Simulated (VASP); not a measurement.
Data:

```
CELL_PARAMETERS angstrom
      1.45068    -2.51264     0.00000
      1.45068     2.51264     0.00000
      0.00000     0.00000     3.10170
ATOMIC_POSITIONS crystal
  Al 0.00000 0.00000 0.00000
  B  0.33333 0.66667 0.50000
  B  0.66667 0.33333 0.50000
```

Calculation: PBE GGA, VASP's PBE PAW potentials (set 64) (plane waves; VASP 6.6.1). Run with 620 eV cut-off, 12×12×10 Γ-centred mesh, first-order Methfessel-Paxton smearing of 0.10 eV, potentials Al B.

Question: Predict the energy per atom (σ→0), pressure, band gap (on the k-mesh) with the smallest direct gap where there is one.

Answer: 
The band gap (on the k-mesh) comes out as none (metal, semimetal or under 0.01 eV) and the energy per atom (σ→0) is -5.673 eV/atom. The pressure is 30.17 GPa.

The compound is AlB2 in the AlB2 type structure. It was relaxed first under an external pressure of 30 GPa. The electron count is odd and the run is not spin-polarised, which forces a metal.
